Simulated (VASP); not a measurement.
Calculation: PBEsol GGA, VASP's PBE PAW potentials (set 64) (plane waves; VASP).

The input files of a VASP run:

File KPOINTS:
```
Automatic mesh
0
Gamma
11 11 8
0 0 0
```

**POSCAR**
```
AlB2
1.0
  1.4970540774  -2.5929732658   0.0000000000
  1.4970540774   2.5929732658   0.0000000000
  0.0000000000   0.0000000000   3.2763819322
Al B
1 2
direct
  0.0000000000   0.0000000000   0.0000000000
  0.3333330000   0.6666670000   0.5000000000
  0.6666670000   0.3333330000   0.5000000000
```

**INCAR**
```
# general
SYSTEM=AlB2
PREC  =Accurate
ENCUT =520
LREAL =.FALSE.
LASPH =.TRUE.

# electronic loop
EDIFF =1E-6
NELM  =100
ALGO  =Normal

# smearing
ISMEAR=1
SIGMA =0.1

# functional
GGA   =PS

# ions
IBRION=2
NSW   =60
ISIF  =3
EDIFFG=-0.02

# output
LWAVE =.FALSE.
LCHARG=.FALSE.
```

POTCAR, in this order: Al B (PBE.64 set). Program: vasp_std.

Task: What will the output report for the number of irreducible k-points (NKPTS), number of bands (NBANDS), largest plane-wave count, number of space-group operations, FFT grid (NGX, NGY, NGZ)?

Result: 
```json
{
  "number of irreducible k-points (NKPTS)": "80",
  "number of bands (NBANDS)": "8",
  "largest_plane_wave_count": "708",
  "number_of_space_group_operations": "24",
  "FFT grid (NGX, NGY, NGZ)": "24 × 24 × 24"
}
```

The compound is AlB2 in the AlB2 type structure. This run relaxes it. Symmetry was kept, so distortions that lower it aren't found. The start is the result of an earlier pass. The electron count is odd and the run is not spin-polarised, which forces a metal.
